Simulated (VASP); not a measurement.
Calculation: LDA (Ceperley-Alder, Perdew-Zunger), VASP's LDA PAW potentials (set 64) (plane waves; VASP 6.6.1).

Input for VASP

### INCAR
```
# general
SYSTEM   =  CdCl2
PREC     =  Accurate
ENCUT    =  400
LREAL    =  .FALSE.
LASPH    =  .TRUE.
ICHARG   =  11

# electronic loop
EDIFF    =  1E-7
NELM     =  100
ALGO     =  Normal
LMAXMIX  =  4

# smearing
ISMEAR   =  0
SIGMA    =  0.05

# output
LWAVE    =  .FALSE.
LCHARG   =  .FALSE.
LORBIT   =  11
```

File KPOINTS:
```
k-points along high-symmetry lines
12
Line-mode
Reciprocal
  0.000000   0.000000   0.000000 ! GAMMA
  0.500000   0.500000   0.500000 ! T

  0.500000   0.500000   0.500000 ! T
  0.811162   0.188838   0.500000 ! H_2

  0.500000  -0.188838   0.188838 ! H_0
  0.500000   0.000000   0.000000 ! L

  0.500000   0.000000   0.000000 ! L
  0.000000   0.000000   0.000000 ! GAMMA

  0.000000   0.000000   0.000000 ! GAMMA
  0.344419  -0.344419   0.000000 ! S_0

  0.655581   0.000000   0.344419 ! S_2
  0.500000   0.000000   0.500000 ! F

  0.500000   0.000000   0.500000 ! F
  0.000000   0.000000   0.000000 ! GAMMA
```

POSCAR:
```
CdCl2
1
    1.8824069381     1.0868084983     5.6152977168
   -1.8824069381     1.0868084983     5.6152977168
    0.0000000000    -2.1736161001     5.6152977310
Cd Cl
1 2
Direct
  0.0000000000   0.0000000000   0.0000000000
  0.7511705117   0.7511705117   0.7511705117
  0.2488294883   0.2488294883   0.2488294883
```

POTCAR, in this order: Cd Cl (LDA.64 set). Program: vasp_std. Read from the step before: CHGCAR.

The resulting files:

OUTCAR:
```
 ion  position               nearest neighbor table
   1  0.000  0.000  0.000-   2 2.60   3 2.60   2 2.60   2 2.60   3 2.60   3 2.60
   2  0.751  0.751  0.751-   1 2.60   1 2.60   1 2.60
   3  0.249  0.249  0.249-   1 2.60   1 2.60   1 2.60
  LATTYP: Found a trigonal (rhomboedric) cell.
 ALAT       =     6.0213102429
 COS(alpha) =     0.8045322771
 Subroutine PRICEL returns:
 Original cell was already a primitive cell.
 Subroutine GETGRP returns: Found 12 space group operations
The static configuration has the point symmetry D_3d.
The dynamic configuration has the point symmetry D_3d.
 Subroutine INISYM returns: Found 12 space group operations
   k-points           NKPTS =     84   k-points in BZ     NKDIM =     84   number of bands    NBANDS=     17
   number of dos      NEDOS =    301   number of ions     NIONS =      3
   total plane-waves  NPLWV =  64000
   dimension x,y,z NGX =    40 NGY =   40 NGZ =   40
   dimension x,y,z NGXF=    80 NGYF=   80 NGZF=   80
   ions per type =               1   2
   PREC   = accura    normal or accurate (medium, high low for compatibility)
   ISTART =      0    job   : 0-new  1-cont  2-samecut
   ICHARG =     11    charge: 1-file 2-atom 10-const
   ISPIN  =      1    spin polarized calculation?
   LNONCOLLINEAR =      F non collinear calculations
   LSORBIT =      F    spin-orbit coupling
...
```

### OSZICAR
```
       N       E                     dE             d eps       ncg     rms          rms(c)
DAV:   1     0.161325835291E+03    0.16133E+03   -0.11675E+04  2896   0.113E+03
DAV:   2     0.174541600651E+00   -0.16115E+03   -0.15762E+03  3610   0.297E+02
DAV:   3    -0.800714639367E+01   -0.81817E+01   -0.81701E+01  3336   0.708E+01
DAV:   4    -0.807936123208E+01   -0.72215E-01   -0.72197E-01  3842   0.674E+00
DAV:   5    -0.808024591584E+01   -0.88468E-03   -0.88466E-03  3569   0.692E-01
DAV:   6    -0.808026490412E+01   -0.18988E-04   -0.18988E-04  3932   0.965E-02
DAV:   7    -0.808026538133E+01   -0.47721E-06   -0.47719E-06  3532   0.142E-02
DAV:   8    -0.808026539411E+01   -0.12785E-07   -0.12779E-07  3693   0.233E-03
   1 F= -.80802654E+01 E0= -.80802654E+01  d E =-.271493E-11
```

### OUTCAR
```
 val. band max:        0.2780874840   @ k =   0.5000   0.0000   0.5000

 cond. band min:       3.5786564001   @ k =   0.0000   0.0000   0.0000



 k-point     1 :       0.0000    0.0000    0.0000
  band No.  band energies     occupation
      1     -13.8248      2.00000
      2     -12.8797      2.00000
      3      -6.5142      2.00000
      4      -6.5142      2.00000
      5      -6.3608      2.00000
      6      -6.0007      2.00000
      7      -6.0007      2.00000
      8      -3.1711      2.00000
      9      -0.4893      2.00000
     10      -0.4893      2.00000
     11      -0.0087      2.00000
     12      -0.0087      2.00000
     13       0.0230      2.00000
     14       3.5787      0.00000
     15       6.0355      0.00000
     16       9.1000      0.00000
     17       9.1000      0.00000

 k-point     2 :       0.0455    0.0455    0.0455
  band No.  band energies     occupation
      1     -13.8214      2.00000
      2     -12.8846      2.00000
      3      -6.5141      2.00000
      4      -6.5141      2.00000
      5      -6.3585      2.00000
      6      -6.0007      2.00000
      7      -6.0007      2.00000
      8      -3.1622      2.00000
      9      -0.4945      2.00000
     10      -0.4945      2.00000
     11      -0.0056      2.00000
     12      -0.0037      2.00000
     13      -0.0037      2.00000
     14       3.6082      0.00000
     15       6.0403      0.00000
     16       9.1073      0.00000
     17       9.1073      0.00000

 k-point     3 :       0.0909    0.0909    0.0909
  band No.  band energies     occupation
      1     -13.8110      2.00000
      2     -12.8992      2.00000
      3      -6.5139      2.00000
      4      -6.5139      2.00000
      5      -6.3517      2.00000
      6      -6.0008      2.00000
      7      -6.0008      2.00000
      8      -3.1356      2.00000
      9      -0.5093      2.00000
     10      -0.5093      2.00000
     11      -0.0881      2.00000
     12       0.0100      2.00000
...
```

The density is held fixed in this step, so its total energy and stress have no physical meaning.

The structure comes from a computed database's CdCl2 entry (R-3m); how it stands against other phases isn't given here. It was relaxed first, which changed the volume by -12 %.
